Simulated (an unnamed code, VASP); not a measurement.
# HfS2 (1T-HfS2 bilayer, AB) in two plane-wave programs

Aim: how closely do two programs agree when they are given the same cell, functional and k mesh? Of the first pair: The structure shown is the start of the unnamed-code relaxation below; VASP solves that cell, so the two are compared at the walk's first step.

Method: plane waves, with VASP 6.6.1 beside it; PBE with D3(BJ), in the unnamed code.

**1. The starting structure**

The cell holds 6 atoms: 4 S and 2 Hf. Cell: a = 3.640 Å, b = 3.640 Å, c = 42.649 Å, α = 90.0°, β = 90.0°, γ = 120.0°. Vacuum lies along c. The height across the vacuum is the one that the program set for its solve, not the one typed.

Coordinates:

```cif
data_structure
_symmetry_space_group_name_H-M 'P 1'
_symmetry_Int_Tables_number 1
_cell_length_a 3.6400
_cell_length_b 3.6400
_cell_length_c 42.6486
_cell_angle_alpha 90.000
_cell_angle_beta 90.000
_cell_angle_gamma 120.000
_cell_volume 489.37
loop_
_atom_site_label
_atom_site_type_symbol
_atom_site_fract_x
_atom_site_fract_y
_atom_site_fract_z
_atom_site_occupancy
S1 S 0.66667 0.33333 0.16413 1
S2 S 0.33333 0.66667 0.23945 1
S3 S 0.00000 0.00000 0.30979 1
S4 S 0.66667 0.33333 0.38511 1
Hf5 Hf 0.00000 0.00000 0.20179 1
Hf6 Hf 0.33333 0.66667 0.34745 1
```

**2. The unnamed code: relaxation, PBE with D3(BJ)**

The unnamed code runs on its default PAW (the set named soft_2) files.

The two programs are compared at the cell with which this relaxation starts, whose forces are those of its first step.

input.yaml reads:

```yaml
crystal:
  lattice:
    - [3.64, 0.0, 0.0]
    - [-1.82, 3.1523324698, 0.0]
    - [0.0, 0.0, 23.424318383]
  atoms:
    - { symbol: S, position: [0.6666666667, 0.3333333333, 0.298834736] }
    - { symbol: Hf, position: [0.0, 0.0, 0.3673993606] }
    - { symbol: S, position: [0.3333333333, 0.6666666667, 0.4359639851] }
    - { symbol: S, position: [0.0, 0.0, 0.5640360149] }
    - { symbol: Hf, position: [0.3333333333, 0.6666666667, 0.6326006394] }
    - { symbol: S, position: [0.6666666667, 0.3333333333, 0.701165264] }
  periodic: [true, true, false]
kpoints:
  mp_grid: { grid: [9, 9, 1] }
hamiltonian:
  xc: pbe
  dispersion: d3bj
scf:
  occupations: { method: fermi_dirac, width: 0.05 }
relax:
  f_tol: 0.01
  max_steps: 90
  cell: {}
```

Command:

```bash
dft run input.yaml --threads 2 --pin off --max-ram 4096MiB --backend cpu --events-out ev --progress --plain --runs-dir out
```

Numbers of over 12 decimals in the logs are rounded to 6 here.

What it wrote:

```text
Warning: crystal.periodic: the lattice vector that does not repeat stood 0.000° off the slab's normal, 23.424 Å along it as the deck builds it. The run solves the slab on a vector along the normal, 42.649 Å long, with every atom where it was (on the deck's vector they left 14.00 Å outside them, and the widest stretch free of ions among them is 3.00 Å). A fractional position that the run reports is one of the run's ce [...]
crystal.periodic: the lattice vector that does not repeat stood 0.000° off the slab's normal, 23.424 Å along it as the deck builds it. The run solves the slab on a vector along the normal, 42.649 Å long, with every atom where it was (on the deck's vector they left 14.00 Å outside them, and the widest stretch free of ions among them is 3.00 Å). A fractional position that the run reports is one of the run's cell, which [...]
Engine: dft, x86_64-unknown-linux-gnu
Pseudopotentials: kind: paw
Pseudopotential: S, paw, valence charge 6, recommended cutoff 420 eV (normal), S.paw
Pseudopotential: Hf, paw, valence charge 26, recommended cutoff 420 eV (normal), Hf.paw
Functional definition: PBE
  parameter kappa = 0.804
  parameter beta = 0.066725
  exchange = pbe_x(kappa = kappa, mu = beta*pi^2/3)
  correlation = pbe_c(beta = beta)
Crystal: 6 atoms, lattice volume = 489.371 Å³
Basis set: ecut = 420 eV, 9419 PW (Γ), exchange–correlation on 50×50×576 points (8 copies of the dense FFT grid, shifted against one another)
Bands: 46, of which v1, the nominal top of the filled ones, is band 38 counted from 1 (37 counted from 0)
Symmetry: 12 space group operations
Space group: P-3m1 (ITA 164), of the structure as read, at distance tolerance 7.9e-5 Å
k-points: 12 of 81
Non-local potential: S, projectors of the file, l = 0: 2, l = 1: 2, l = 2: 2
Non-local potential: Hf, projectors of the file, l = 0: 3, l = 1: 2, l = 2: 2, l = 3: 3
PAW form: soft (Blöchl's): semilocal exchange-correlation on the pseudo side does not see the compensation charge
PAW one-centre angular grid: S, 110 points (default); XC on 64 Gauss nodes
PAW one-centre angular grid: Hf, 590 points (default); XC on 64 Gauss nodes
Initial density: superposition of atomic densities (neutral atoms: chi_scale 0, normalization atom), corrected by the library's trained network
Initial wavefunctions: pseudopotential atomic-orbital guess
Functional: x = pbe(κ = 0.804, μ = 0.219515), c = pbe(β = 0.066725)
SCF iter   1: F=—  HF=-35061.402378 eV  |F-HF|=—  |Δ(HF+E_count)|=         —  Δρ=8.00e-4  dr2=4.11e-3  ethr=1.77e-3  ⟨swp⟩=10.3  Hψ=3066  notcnv=0  defer=1
[...]
relax step   5: F+E_penalty+E_count = -35062.00417542 eV  Δ(F+E_penalty+E_count) = -6.549e-3 eV  max|allowed force component| = 1.928e-2 eV/Å  Δτ_max = 0.0592 Å  P = -0.065 N/m  Ω = 482.777 Å³  energy of the carried Pulay correction = +2.261e-4 eV  fix = [c, alpha, beta]  reactions: c -0.000 N/m  (13 SCF iters, accepted)
[...]
relax step   6: F+E_penalty+E_count = -35062.00533322 eV  Δ(F+E_penalty+E_count) = -1.158e-3 eV  max|allowed force component| = 1.715e-2 eV/Å  Δτ_max = 0.0543 Å  P = -0.000 N/m  Ω = 482.570 Å³  energy of the carried Pulay correction = +2.332e-4 eV  fix = [c, alpha, beta]  reactions: c -0.000 N/m  (8 SCF iters, dr2 threshold 2.32e-8 eV, accepted)
[...]
relax step   7: F+E_penalty+E_count = -35062.00553043 eV  Δ(F+E_penalty+E_count) = -1.972e-4 eV  max|allowed force component| = 1.430e-3 eV/Å  Δτ_max = 0.0115 Å  P = +0.003 N/m  Ω = 482.661 Å³  energy of the carried Pulay correction = +2.301e-4 eV  fix = [c, alpha, beta]  reactions: c +0.000 N/m  (8 SCF iters, dr2 threshold 1.84e-8 eV, accepted)
[...]
relax step   8: F+E_penalty+E_count = -35062.00527127 eV  Δ(F+E_penalty+E_count) = +2.592e-4 eV  max|allowed force component| = 1.372e-3 eV/Å  Δτ_max = 0.0000 Å  P = +0.006 N/m  Ω = 482.661 Å³  fix = [c, alpha, beta]  reactions: c +0.000 N/m  stress off target by 5.90e-3 N/m on what of the cell is left free  SCF on the basis re-selected at this cell (its energy is not comparable with the rows above)  (7 SCF iters)
basis re-selected at this cell: Δ(F+E_penalty+E_count) = +2.592e-4 eV, ΔP = +0.003 N/m vs the last step (what re-selecting the basis moved, of the pressure what is left beyond the Pulay correction that the steps carried, after the strain that the cell walked since its last selection, with what the two solves' SCF thresholds leave and, on support functions, any second-order correction that the steps lacked; it is no m [...]
SCF converged after 7 iterations
Free energy (F): -35062.005271 eV
Harris-Foulkes:  -35062.005271 eV  (|F-HF|=3.42e-10)
Internal energy: -35062.005269 eV  (E = F + TS)
E sigma→0 (E₀):  -35062.005270 eV
Entropy (-TS):   -0.000003 eV (-0.000 meV/atom)
Fermi energy:    -5.802668 eV
--- Per-component energies (eV) ---
  E_band       = -1579.456454
  E_kinetic    = 1269.030573
  E_local      = -342904.467371  (includes V_loc(G=0)·N_el)
  E_nonlocal   = -2373.631354
  E_hartree    = 170240.561453
  E_xc         = -988.282966
  E_vxc        = -881.658910  (∫ρ·V_xc dr)
  E_paw        = -16254.909126  (= ΣΔE_a)
  E_vpaw       = 2830.148746  (= ΣTr[D̂ρ^β])
  E_aug_tail   = 0.000003  (compensation charges beyond the density's cutoff)
  E_ewald      = 155951.352273
  E_disp       = -1.658754  (pairwise vdW)
  E_smearing   = -0.000003  (= −TS)
  E_closure    = -0.000000  (closes the sum)
  Σ components = -35062.005271   (vs F -35062.005271, Δ=0.00e0)
--- Forces (eV/Å), atoms counted from 1 ---
  atom   1  S     -0.00000000     0.00000000    -0.00129197
  atom   2  Hf     0.00000000    -0.00000000    -0.00036247
  atom   3  S      0.00000000    -0.00000000    -0.00137193
  atom   4  S     -0.00000000     0.00000000     0.00137193
  atom   5  Hf    -0.00000000     0.00000000     0.00036247
  atom   6  S      0.00000000    -0.00000000     0.00129197
  max |Σ_I F_I| component: 8.96e-18 eV/Å
--- 2D stress c σ (N/m, compression-positive) ---
        0.005901      -0.000000      -0.000000
       -0.000000       0.005901      -0.000000
       -0.000000      -0.000000       0.000000
  P = ½ c Tr σ = 0.0059 N/m
--- Relaxed structure (7 steps of the walk, 6 accepted, 1 SCFs on fresh bases) ---
  F+E_penalty+E_count = -35062.00527127 eV   max|allowed force component| = 1.372e-3 eV/Å   (the final SCF, on the basis selected at the relaxed cell)
  cell:  # Å, volume = 482.6614 Å³
    - [3.614959, 0, 0]
    - [-1.807479, 3.130646, 0]
    - [0, 0, 42.648637]
  atoms:
    - { symbol: S, position: [0.666667, 0.333333, 0.171054] }
    - { symbol: Hf, position: [-2.9535223988268077e-18, 0, 0.205196] }
    - { symbol: S, position: [0.333333, 0.666667, 0.239257] }
    - { symbol: S, position: [-1.6625684202820222e-19, 0, 0.309983] }
    - { symbol: Hf, position: [0.333333, 0.666667, 0.344044] }
    - { symbol: S, position: [0.666667, 0.333333, 0.378185] }
```

It took 87 s on 2 threads of Intel Xeon 6975P-C (Granite Rapids), shared host; peak memory 0.94 GiB.

In the SCF lines HF is the Harris–Foulkes energy and dr2 the Hartree energy of the density residual, in eV; the loop may stop once dr2 is under the threshold and the program's other checks hold. Hψ counts applications of the Hamiltonian.

**3. VASP: single point, PBE with D3(BJ), start cell, pair 1**

The same cell, functional, mesh and smearing now go to VASP, with its own data sets.

Lines of VASP's logs that name or quote its potential files are left out.

INCAR reads:

```
SYSTEM = HfS2
PREC = Accurate
ENCUT = 400
EDIFF = 1E-06
NELM = 120
ISMEAR = -1
SIGMA = 0.05
LREAL = .FALSE.
ALGO = Normal
GGA = PE
IVDW = 12
NBANDS = 28
LASPH = .TRUE.
LORBIT = 11
LWAVE = .FALSE.
LCHARG = .FALSE.
ISIF = 2
LDIPOL = .TRUE.
IDIPOL = 3
DIPOL = 0.5 0.5 0.275
LVHAR = .TRUE.
GGA_COMPAT = .FALSE.
EFERMI = MIDGAP
NELMDL = -8
KPAR = 2
```

POSCAR reads:

```
HfS2
1.0
    3.6400000000      0.0000000000      0.0000000000
   -1.8200000000      3.1523320000      0.0000000000
    0.0000000000      0.0000000000     42.6486370000
S Hf
4 2
Direct
    0.6666666138      0.3333332276      0.1641318573
    0.3333333862      0.6666667724      0.2394486605
    0.0000000000      0.0000000000      0.3097908850
    0.6666666138      0.3333332276      0.3851076882
    0.0000000000      0.0000000000      0.2017902706
    0.3333333862      0.6666667724      0.3474492983
```

KPOINTS reads:

```
Automatic mesh
0
Gamma
9 9 1
0 0 0
```

PAW data sets: S and Hf_pv (PBE family, release 64).

Command:

```bash
mpirun -np 2 vasp_std
```

What it wrote:

```text
[banner, memory and clock lines left out]
running    2 mpi-ranks, on    1 nodes
 distrk:  each k-point on    1 cores,    2 groups
 distr:  one band on    1 cores,    1 groups

 POSCAR found type information on POSCAR S Hf
 POSCAR found :  2 types and       6 ions
 LDA part: xc-table for (Slater+PW92), standard interpolation
 POSCAR, INCAR and KPOINTS ok, starting setup
 FFT: planning ... GRIDC
 FFT: planning ... GRID_SOFT
 FFT: planning ... GRID
 WAVECAR not read
 entering main loop
       N       E                     dE             d eps       ncg     rms          rms(c)
DAV:   1     0.259440311803E+03    0.25944E+03   -0.16838E+04   848   0.959E+02
DAV:   2    -0.121693528610E+02   -0.27161E+03   -0.26669E+03   944   0.210E+02
DAV:   3    -0.481654533106E+02   -0.35996E+02   -0.35752E+02   772   0.752E+01
DAV:   4    -0.492945214906E+02   -0.11291E+01   -0.11246E+01   884   0.160E+01
DAV:   5    -0.493223007782E+02   -0.27779E-01   -0.27761E-01   936   0.240E+00
DAV:   6    -0.493231976366E+02   -0.89686E-03   -0.89666E-03   920   0.425E-01
DAV:   7    -0.493232335454E+02   -0.35909E-04   -0.35907E-04   960   0.741E-02
DAV:   8    -0.493232347417E+02   -0.11963E-05   -0.11963E-05   804   0.136E-02    0.577E+01
DAV:   9    -0.454215040651E+02    0.39017E+01   -0.14426E+01   724   0.137E+01    0.444E+01
DAV:  10    -0.454433103717E+02   -0.21806E-01   -0.50409E+00   796   0.113E+01    0.107E+01
DAV:  11    -0.452602698481E+02    0.18304E+00   -0.81139E-01   732   0.462E+00    0.355E+00
DAV:  12    -0.452340885540E+02    0.26181E-01   -0.18631E-01   796   0.200E+00    0.114E+00
DAV:  13    -0.452338654087E+02    0.22315E-03   -0.15744E-02   824   0.647E-01    0.525E-01
DAV:  14    -0.452338903230E+02   -0.24914E-04   -0.18843E-03   828   0.208E-01    0.559E-01
[...]
DAV:  21    -0.452340729808E+02   -0.51046E-04   -0.19793E-06   608   0.454E-03    0.193E-03
DAV:  22    -0.452340986652E+02   -0.25684E-04   -0.60575E-07   500   0.277E-03    0.318E-03
DAV:  23    -0.452341215354E+02   -0.22870E-04   -0.36262E-07   432   0.183E-03    0.115E-03
DAV:  24    -0.452341328935E+02   -0.11358E-04   -0.24687E-07   460   0.118E-03    0.578E-04
DAV:  25    -0.452341392419E+02   -0.63485E-05   -0.15337E-07   424   0.102E-03    0.339E-04
DAV:  26    -0.452341412467E+02   -0.20047E-05   -0.53668E-08   384   0.626E-04    0.522E-04
DAV:  27    -0.452341425356E+02   -0.12889E-05   -0.37505E-08   392   0.434E-04    0.168E-04
DAV:  28    -0.452341430325E+02   -0.49695E-06   -0.17159E-08   348   0.283E-04
   1 F= -.46799884E+02 E0= -.46799856E+02  d E =-.557985E-04
```

Parts of OUTCAR (step 3):

```text
ion  position               nearest neighbor table
   1  0.667  0.333  0.164-   5 2.65   5 2.65   5 2.65
   2  0.333  0.667  0.239-   5 2.64   5 2.64   5 2.64
   3  0.000  0.000  0.310-   6 2.65   6 2.65   6 2.65
   4  0.667  0.333  0.385-   6 2.64   6 2.64   6 2.64
   5  0.000  0.000  0.202-   2 2.64   2 2.64   2 2.64   1 2.65   1 2.65   1 2.65
   6  0.333  0.667  0.347-   4 2.64   4 2.64   4 2.64   3 2.65   3 2.65   3 2.65

  LATTYP: Found a hexagonal cell.
 ALAT       =     3.6400000000
 C/A-ratio  =    11.7166585165

 Subroutine GETGRP returns: Found 12 space group operations
 (whereof  6 operations were pure point group operations)

The static configuration has the point symmetry C_3v.
 The point group associated with its full space group is D_3d.

 Found     12 irreducible k-points:

   k-points           NKPTS =     12   k-points in BZ     NKDIM =     12   number of bands    NBANDS=     28

   dimension x,y,z NGX =    24 NGY =   24 NGZ =  280
   dimension x,y,z NGXF=    48 NGYF=   48 NGZF=  560

   ENCUT  =  400.0 eV  29.40 Ry    5.42 a.u.   5.94  5.94 69.55*2*pi/ulx,y,z

   NELECT =      44.0000    total number of electrons

 k-points in reciprocal lattice and weights: Automatic mesh
   0.00000000  0.00000000  0.00000000       0.012
   0.11111111 -0.00000000  0.00000000       0.074
   0.22222222  0.00000000  0.00000000       0.074
   0.33333333 -0.00000000  0.00000000       0.074
   0.44444444  0.00000000  0.00000000       0.074
   0.11111111  0.11111111  0.00000000       0.074
   0.22222222  0.11111111  0.00000000       0.148
   0.33333333  0.11111111  0.00000000       0.148
   0.44444444  0.11111111  0.00000000       0.074
   0.22222222  0.22222222  0.00000000       0.074
   0.33333333  0.22222222  0.00000000       0.148
   0.33333333  0.33333333  0.00000000       0.025

 dipolmoment           0.000000      0.000000      0.000012 electrons x Angstroem

 average (electrostatic) potential at core
       1 -94.1176       2 -94.1375       3 -94.1375       4 -94.1175       5 -46.6043
       6 -46.6042

 E-fermi :  -3.2446

 k-point     1 :       0.0000    0.0000    0.0000
  band No.  band energies     occupation
    ...
     18      -4.2974      2.00000
     19      -3.6615      1.99952
     20      -3.6615      1.99952
     21      -3.5866      1.99786
     22      -3.5866      1.99786
     23      -1.6424      0.00000
     24      -1.6424      0.00000
     25      -1.6254      0.00000
     26      -1.6254      0.00000
     27      -1.4805      0.00000
    ...

 k-point     2 :       0.1111   -0.0000    0.0000
  band No.  band energies     occupation
    ...
     18      -4.4924      2.00000
     19      -4.3690      2.00000
     20      -4.1371      2.00000
     21      -3.9461      2.00000
     22      -3.8620      1.99999
     23      -1.7755      0.00000
     24      -1.7143      0.00000
     25      -1.3134      0.00000
     26      -1.2788      0.00000
     27      -1.2163      0.00000
    ...

 k-point     3 :       0.2222    0.0000    0.0000
  band No.  band energies     occupation
    ...
     18      -5.5539      2.00000
     19      -4.5303      2.00000
     20      -4.3742      2.00000
     21      -4.3135      2.00000
     22      -4.2788      2.00000
     23      -2.2148      0.00000
     24      -2.0769      0.00000
     25      -0.7541      0.00000
     26      -0.7216      0.00000
     27      -0.6722      0.00000
    ...

 Edisp (eV)   -1.56574

  Total      -6.35815    -6.35815   -11.82247    -0.00000    -0.00000     0.00000
  in kB     -20.81628   -20.81628   -38.70617    -0.00000    -0.00000     0.00000
  external pressure =      -26.78 kB  Pullay stress =        0.00 kB

  energy-cutoff  :      400.00
  volume of cell :      489.37
      direct lattice vectors                 reciprocal lattice vectors
     3.640000000  0.000000000  0.000000000     0.274725275  0.158612735  0.000000000
    -1.820000000  3.152332000  0.000000000     0.000000000  0.317225470  0.000000000
     0.000000000  0.000000000 42.648637000     0.000000000  0.000000000  0.023447408

 POSITION                                       TOTAL-FORCE (eV/Angst)
 -----------------------------------------------------------------------------------
      1.82000      1.05078      7.00000         0.000000     -0.000000      1.818846
      0.00000      2.10155     10.21216         0.000000     -0.000000     -1.830926
      0.00000      0.00000     13.21216        -0.000000      0.000000      1.830926
      1.82000      1.05078     16.42432        -0.000000      0.000000     -1.818846
      0.00000      0.00000      8.60608         0.000000      0.000000      0.020479
      0.00000      2.10155     14.81824        -0.000000     -0.000000     -0.020479
 -----------------------------------------------------------------------------------
    total drift:                               -0.000000      0.000087      0.001621

  FREE ENERGIE OF THE ION-ELECTRON SYSTEM (eV)
  ---------------------------------------------------
  free  energy   TOTEN  =       -46.7998837220 eV

  energy  without entropy=      -46.7998279235  energy(sigma->0) =      -46.79985582

 vacuum level on the upper side and lower side of the slab         2.650         2.650

 total charge
# of ion       s       p       d       tot
------------------------------------------
    1        1.347   2.360   0.000   3.707
    2        1.349   2.359   0.000   3.708
    3        1.349   2.359   0.000   3.708
    4        1.347   2.360   0.000   3.707
    5        0.294   6.439   1.316   8.049
    6        0.294   6.439   1.316   8.049
--------------------------------------------------
tot          5.981  22.315   2.631  30.928

[... 3 further parts left out ...]
```

Harder data sets than Hf_pv exist (the GW ones), and pressures, volumes and forces can shift noticeably with them.

(Continued in part 2 of 2.)

[Lines on the potential files, build, host, timing and source positions are cut from VASP's logs without a mark.]

[Logs are printed without paths, hosts, clocks, repeated set-up lines and the standing remarks that a program may print on its own settings, such as how far it seeks lower states.]

[Hosts, paths, dates, database ids (printed as entryN), source tags and the programs' standing remarks are cut or masked in the printed files.]

[VASP runs that did not converge can be left out without a line of their own.]
